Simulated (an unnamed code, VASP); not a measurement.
# LaSb: VASP beside the unnamed code

Wanted: the spread between two codes on one cell, functional and k mesh. The cell is generated by rule, not measured, and may not be a known phase. The cell is taken from a series of runs on this material, whose earlier steps may have relaxed, scaled, displaced or heated it; both programs get it as it stands.

Program: the unnamed code. Level of theory: plane waves, with VASP 6.6.1 beside it; PBEsol. Results are calculated unless marked as measured.

The structure was built from a prototype and need not be the compound's stable phase.

### Step 1. The structure

The structure is hexagonal, space group P6_3/mmc (No. 194). The conventional cell has a = 5.483 Å, b = 5.483 Å, c = 6.395 Å, α = 90.00°, β = 90.00°, γ = 120.00°. La has 5 Sb at 3.17 to 3.20 Å nearest. Nearest to Sb lie 5 La at 3.17 to 3.20 Å. Farther neighbours are not listed.

Coordinates:

```cif
data_structure
_symmetry_space_group_name_H-M 'P 1'
_symmetry_Int_Tables_number 1
_cell_length_a 5.4827
_cell_length_b 5.4827
_cell_length_c 6.3951
_cell_angle_alpha 90.000
_cell_angle_beta 90.000
_cell_angle_gamma 120.000
_cell_volume 166.48
loop_
_atom_site_label
_atom_site_type_symbol
_atom_site_fract_x
_atom_site_fract_y
_atom_site_fract_z
_atom_site_occupancy
La1 La 0.33333 0.66667 0.25000 1
La2 La 0.66667 0.33333 0.75000 1
Sb3 Sb 0.66667 0.33333 0.25000 1
Sb4 Sb 0.33333 0.66667 0.75000 1
```

### Step 2. VASP: relaxation of cell and atoms, PBEsol

The relaxed volume is the usual yardstick between codes: in a stiff, nearly cubic crystal its relative difference is about their pressure difference at one cell divided by the bulk modulus.

Lines of VASP's logs that name or quote its potential files are left out.

INCAR reads:

```
SYSTEM = LaSb
PREC = Accurate
ENCUT = 500
EDIFF = 1E-07
NELM = 200
ISMEAR = 0
SIGMA = 0.1
LREAL = .FALSE.
ALGO = Normal
GGA = PS
NBANDS = 22
LASPH = .TRUE.
LORBIT = 11
LWAVE = .FALSE.
LCHARG = .FALSE.
ISIF = 3
IBRION = 2
NSW = 80
EDIFFG = -0.005
GGA_COMPAT = .FALSE.
NELMIN = 4
LMAXMIX = 6
KPAR = 2
```

POSCAR reads:

```
LaSb
1.0
    5.4826550000      0.0000000000      0.0000000000
   -2.7413270000      4.7481180000      0.0000000000
    0.0000000000      0.0000000000      6.3951460000
La Sb
2 2
Direct
    0.3333332118      0.6666666060      0.2500000000
    0.6666665452      0.3333332726      0.7500000000
    0.6666665452      0.3333332726      0.2500000000
    0.3333332118      0.6666666060      0.7500000000
```

KPOINTS reads:

```
Automatic mesh
0
Gamma
9 9 8
0 0 0
```

PAW data sets: La and Sb (PBE family, release 64).

Command:

```sh
> mpirun -np 2 vasp_std
```

Numbers of over 12 decimals in the logs are rounded to 6 here.

Output:

```text
[banner, memory and clock lines left out]
running    2 mpi-ranks, on    1 nodes
 distrk:  each k-point on    1 cores,    2 groups
 distr:  one band on    1 cores,    1 groups

 POSCAR found type information on POSCAR LaSb
 POSCAR found :  2 types and       4 ions
|                                                                             |
|               ----> ADVICE to this user running VASP <----                  |
|                                                                             |
|     You enforced a specific xc type in the INCAR file but a different       |
|     [... a line on the potential file left out ...]
|     I HOPE YOU KNOW WHAT YOU ARE DOING!                                     |
|                                                                             |

 LDA part: xc-table for (Slater+PW92), standard interpolation
 POSCAR, INCAR and KPOINTS ok, starting setup
 FFT: planning ... GRIDC
 FFT: planning ... GRID_SOFT
 FFT: planning ... GRID
 WAVECAR not read
 entering main loop
       N       E                     dE             d eps       ncg     rms          rms(c)
DAV:   1     0.347785282842E+03    0.34779E+03   -0.10834E+04  2640   0.156E+03
DAV:   2     0.396604210210E+02   -0.30812E+03   -0.30080E+03  4208   0.308E+02
DAV:   3    -0.199192416209E+02   -0.59580E+02   -0.58916E+02  3924   0.172E+02
DAV:   4    -0.237485312587E+02   -0.38293E+01   -0.37958E+01  5164   0.407E+01
DAV:   5    -0.241303307742E+02   -0.38180E+00   -0.38097E+00  4224   0.115E+01    0.535E+00
DAV:   6    -0.237398834085E+02    0.39045E+00   -0.19272E+00  4824   0.782E+00    0.315E+00
DAV:   7    -0.236022937695E+02    0.13759E+00   -0.50466E-01  4144   0.433E+00    0.113E+00
DAV:   8    -0.236062328882E+02   -0.39391E-02   -0.72294E-02  5240   0.258E+00    0.295E-01
DAV:   9    -0.236078536245E+02   -0.16207E-02   -0.56579E-03  4616   0.486E-01    0.109E-01
DAV:  10    -0.236086520743E+02   -0.79845E-03   -0.14363E-03  4984   0.287E-01    0.556E-02
DAV:  11    -0.236088961780E+02   -0.24410E-03   -0.73149E-04  4120   0.143E-01    0.177E-02
DAV:  12    -0.236089081465E+02   -0.11968E-04   -0.17123E-04  5272   0.849E-02    0.130E-02
DAV:  13    -0.236089144879E+02   -0.63414E-05   -0.30901E-05  4984   0.316E-02    0.619E-03
DAV:  14    -0.236089157078E+02   -0.12200E-05   -0.82345E-06  5280   0.170E-02    0.477E-03
DAV:  15    -0.236089155828E+02    0.12501E-06   -0.64171E-07  4152   0.499E-03    0.557E-03
DAV:  16    -0.236089167420E+02   -0.11592E-05   -0.41282E-06  3904   0.122E-02    0.299E-03
DAV:  17    -0.236089167943E+02   -0.52255E-07   -0.26024E-06  5264   0.881E-03    0.133E-03
DAV:  18    -0.236089167793E+02    0.15015E-07   -0.75884E-08  2496   0.205E-03
   1 F= -.23608917E+02 E0= -.23608314E+02  d E =-.236089E+02
 curvature:   0.00 expect dE= 0.000E+00 dE for cont linesearch  0.000E+00
 trial: gam= 0.00000 g(F)=  0.262E-40 g(S)=  0.244E-04 ort = 0.000E+00 (trialstep = 0.100E+01)
 search vector abs. value=  0.244E-04
 bond charge predicted
       N       E                     dE             d eps       ncg     rms          rms(c)
DAV:   1    -0.236090348817E+02   -0.11809E-03   -0.38813E-03  4800   0.753E-01    0.492E-02
DAV:   2    -0.236089465227E+02    0.88359E-04   -0.24862E-04  4474   0.154E-01    0.229E-02
DAV:   3    -0.236089228250E+02    0.23698E-04   -0.14268E-04  4896   0.112E-01    0.696E-03
DAV:   4    -0.236089226901E+02    0.13483E-06   -0.79042E-06  4488   0.178E-02    0.585E-03
DAV:   5    -0.236089224036E+02    0.28653E-06   -0.13544E-06  5032   0.794E-03    0.572E-03
DAV:   6    -0.236089213926E+02    0.10110E-05   -0.18746E-06  4394   0.117E-02    0.378E-03
DAV:   7    -0.236089202885E+02    0.11041E-05   -0.42962E-06  4736   0.164E-02    0.316E-03
DAV:   8    -0.236089203349E+02   -0.46420E-07   -0.15940E-06  4194   0.962E-03    0.129E-03
DAV:   9    -0.236089203382E+02   -0.32046E-08   -0.64044E-08  2400   0.334E-03
   2 F= -.23608920E+02 E0= -.23608323E+02  d E =-.355889E-05
 trial-energy change:   -0.000004  1 .order   -0.000003   -0.000024    0.000019
 step:   0.5905(harm=  0.5648)  dis= 0.00000  next Energy=   -23.608924 (dE=-0.735E-05)
 bond charge predicted
       N       E                     dE             d eps       ncg     rms          rms(c)
DAV:   1    -0.236089432966E+02   -0.22962E-04   -0.64924E-04  4800   0.307E-01    0.205E-02
DAV:   2    -0.236089273034E+02    0.15993E-04   -0.42744E-05  4478   0.631E-02    0.958E-03
DAV:   3    -0.236089231604E+02    0.41430E-05   -0.24659E-05  4888   0.464E-02    0.284E-03
DAV:   4    -0.236089232574E+02   -0.96959E-07   -0.13265E-06  4336   0.791E-03    0.211E-03
DAV:   5    -0.236089233248E+02   -0.67426E-07   -0.16114E-07  2728   0.459E-03
   3 F= -.23608923E+02 E0= -.23608324E+02  d E =-.654553E-05
 curvature:  -0.28 expect dE=-0.216E-06 dE for cont linesearch -0.101E-06
 trial: gam=-0.08965 g(F)=  0.363E-40 g(S)=  0.769E-06 ort = 0.295E-05 (trialstep = 0.918E+00)
 search vector abs. value=  0.435E-06
 reached required accuracy - stopping structural energy minimisation
```

From OUTCAR (step 2):

```text
ion  position               nearest neighbor table
   1  0.333  0.667  0.250-   3 3.17   3 3.17   3 3.17   4 3.20   4 3.20
   2  0.667  0.333  0.750-   4 3.17   4 3.17   4 3.17   3 3.20   3 3.20
   3  0.667  0.333  0.250-   1 3.17   1 3.17   1 3.17   2 3.20   2 3.20
   4  0.333  0.667  0.750-   2 3.17   2 3.17   2 3.17   1 3.20   1 3.20

  LATTYP: Found a hexagonal cell.
 ALAT       =     5.4826550000
 C/A-ratio  =     1.1664323216

 Subroutine GETGRP returns: Found 24 space group operations
 (whereof 12 operations were pure point group operations)

The static configuration has the point symmetry D_3d.
 The point group associated with its full space group is D_6h.

 Found     60 irreducible k-points:

   k-points           NKPTS =     60   k-points in BZ     NKDIM =     60   number of bands    NBANDS=     22

   dimension x,y,z NGX =    40 NGY =   40 NGZ =   48
   dimension x,y,z NGXF=    80 NGYF=   80 NGZF=   96

   ENCUT  =  500.0 eV  36.75 Ry    6.06 a.u.  10.00 10.00 11.66*2*pi/ulx,y,z

   NELECT =      32.0000    total number of electrons

 k-points in reciprocal lattice and weights: Automatic mesh
   0.00000000  0.00000000  0.00000000       0.002
   0.11111111  0.00000000  0.00000000       0.009
   0.22222222  0.00000000  0.00000000       0.009
   0.33333333 -0.00000000  0.00000000       0.009
   0.44444444  0.00000000  0.00000000       0.009
   0.11111111  0.11111111  0.00000000       0.009
   0.22222222  0.11111111  0.00000000       0.019
   0.33333333  0.11111111  0.00000000       0.019
   0.44444444  0.11111111  0.00000000       0.009
[...]
0.33333333  0.22222222  0.50000000       0.019
   0.33333333  0.33333333  0.50000000       0.003

 average (electrostatic) potential at core
       1 -99.3412       2 -99.3412       3 -86.1948       4 -86.1948

 E-fermi :   4.8611

 k-point     1 :       0.0000    0.0000    0.0000
  band No.  band energies     occupation
    ...
     11       3.2546      2.00000
     12       3.2546      2.00000
     13       3.2965      2.00000
     14       3.2965      2.00000
     15       3.6478      2.00000
     16       5.0349      0.01395
     17       5.6478      0.00000
     18       5.6478      0.00000
     19       6.1514      0.00000
     20       6.7072      0.00000
    ...

 k-point     2 :       0.1111    0.0000    0.0000
  band No.  band energies     occupation
    ...
     12       3.2770      2.00000
     13       3.2851      2.00000
     14       3.4093      2.00000
     15       3.6451      2.00000
     16       4.8268      1.37214
     17       5.5936      0.00000
     18       5.8203      0.00000
     19       6.3214      0.00000
     20       6.6864      0.00000
     21       6.7292      0.00000
    ...

 k-point     3 :       0.2222    0.0000    0.0000
  band No.  band energies     occupation
    ...
     12       3.2750      2.00000
     13       3.4151      2.00000
     14       3.6476      2.00000
     15       3.6765      2.00000
     16       4.4851      2.00000
     17       5.4727      0.00000
     18       6.0368      0.00000
     19       6.5612      0.00000
     20       6.6703      0.00000
     21       6.7756      0.00000
    ...

  Total        0.0051690      0.0051690      0.0032073      0.0000000     -0.0000000     -0.0000000
  in kB        0.0497228      0.0497228      0.0308529      0.0000000     -0.0000000     -0.0000000
  external PRESSURE =       0.0434328 kB  Pullay stress =       0.0000000 kB

  energy-cutoff  :      500.00
  volume of cell :      166.56
      direct lattice vectors                 reciprocal lattice vectors
     5.483065807  0.000000000 -0.000000000     0.182379719  0.105296972  0.000000000
    -2.741532403  4.748473769  0.000000000    -0.000000000  0.210593982  0.000000000
     0.000000000 -0.000000000  6.397077394     0.000000000 -0.000000000  0.156321385

 POSITION                                       TOTAL-FORCE (eV/Angst)
 -----------------------------------------------------------------------------------
     -0.00000      3.16565      1.59927        -0.000000      0.000000      0.000000
      2.74153      1.58282      4.79781         0.000000     -0.000000      0.000000
      2.74153      1.58282      1.59927         0.000000     -0.000000      0.000000
     -0.00000      3.16565      4.79781        -0.000000      0.000000      0.000000
 -----------------------------------------------------------------------------------
    total drift:                                0.001533      0.000884     -0.000012

  FREE ENERGIE OF THE ION-ELECTRON SYSTEM (eV)
  ---------------------------------------------------
  free  energy   TOTEN  =       -23.6089233248 eV

  energy  without entropy=      -23.6077249514  energy(sigma->0) =      -23.60832414

 reached required accuracy - stopping structural energy minimisation

 total charge
# of ion       s       p       d       f       tot
--------------------------------------------------
    1        2.035   5.629   0.699   0.117   8.480
    2        2.035   5.629   0.699   0.117   8.480
    3        1.129   1.433   0.007   0.000   2.568
    4        1.129   1.433   0.007   0.000   2.568
--------------------------------------------------
tot          6.327  14.124   1.413   0.233  22.097

[... 3 further parts left out ...]
```

The run keeps the 24 symmetry operations of its start, so it cannot find a distortion of lower symmetry.

(Part 1 of 2 ends here.)

[Lines on the potential files, build, host, timing and source positions are cut from VASP's logs without a mark.]

[Logs are printed without paths, hosts, clocks, repeated set-up lines and the standing remarks that a program may print on its own settings, such as how far it seeks lower states.]

[Hosts, paths, dates, database ids (printed as entryN), source tags and the programs' standing remarks are cut or masked in the printed files.]

[VASP runs that did not converge can be left out without a line of their own.]
